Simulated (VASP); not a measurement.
Method: PBEsol GGA, VASP's PBE PAW potentials (set 64) (plane waves; VASP).

VASP ran on this input.

INCAR:
```
! general
SYSTEM =MnO
PREC   =Accurate
ENCUT  =400   ! plane-wave cut-off (eV)
LREAL  =.False.   ! projection in real space or not
LASPH  =.True.   ! aspherical one-centre terms

! electronic loop
EDIFF  =1E-03   ! SCF stop (eV)
NELM   =100   ! most electronic steps
ALGO   =Normal   ! blocked Davidson
LMAXMIX=4

! smearing
ISMEAR =-1
SIGMA  =0.1   ! width (eV)

! functional
GGA    =PS   ! PBEsol

! spin
ISPIN  =2   ! spin-polarised

! ions
ISIF   =2

! output
LWAVE  =.False.
LCHARG =.False.
LORBIT =11   ! lm-projected
```

File KPOINTS:
```
K-points
0
gamma
7 7 7
0.5 0.5 0.5
```

POSCAR:
```
MnO
1
    0.0000000000     2.1809890000     2.1809890000
    2.1809890000     0.0000000000     2.1809890000
    2.1809890000     2.1809890000     0.0000000000
Mn O
1 1
Direct
  0.0000000000   0.0000000000   0.0000000000
  0.5000000000   0.5000000000   0.5000000000
```

POTCAR, in this order: Mn_pv O (PBE.64 set). Program: vasp_std. The INCAR's line for the spin-polarised start is left out here.

At this cut-off the stress carries a Pulay error, which pulls relaxed volumes low. The run has a spin-polarised start. The cell holds one Mn, so the run is ferromagnetic; real MnO is an antiferromagnetic insulator, an order this cell can't hold.

**Question.** Predict the energy per atom (σ→0), cell moment, pressure, band gap (on the k-mesh).

**Answer.** 
The energy per atom (σ→0) is -832.5 kJ/mol of atoms, the cell moment is 4.55 μB and the band gap (on the k-mesh) is none (metal, semimetal or under 0.01 eV). The pressure is -8.48 GPa.

File OSZICAR:
```
...
DAV:   5    -0.193957129303E+02   -0.55523E-03   -0.55522E-03  2961   0.782E-01    0.141E+01
DAV:   6    -0.175792879169E+02    0.18164E+01   -0.12972E+01  3449   0.458E+01    0.130E+01
DAV:   7    -0.172868335363E+02    0.29245E+00   -0.15309E+00  2985   0.210E+01    0.806E+00
DAV:   8    -0.172883080162E+02   -0.14745E-02   -0.13113E-01  2689   0.332E+00    0.473E+00
DAV:   9    -0.172687417128E+02    0.19566E-01   -0.34356E-02  3096   0.249E+00    0.124E+00
DAV:  10    -0.172745572832E+02   -0.58156E-02   -0.79238E-03  2727   0.124E+00    0.219E-01
DAV:  11    -0.172745029633E+02    0.54320E-04   -0.12238E-03  1618   0.381E-01
   1 F= -.17274503E+02 E0= -.17256968E+02  d E =-.350699E-01  mag=     4.5495
```

The structure is a computed database's rock-salt MnO entry with its cell rescaled, so the pressure is not that of the entry's own cell; how it stands against other phases isn't given here. The cell was not relaxed at this level. The k-mesh is coarse (spacing up to 0.36 per Å, 2π included), so the numbers may not be converged in it. The run is one of a series of settings (EDIFF = 1E-03 against the base run), some of them coarse on purpose.
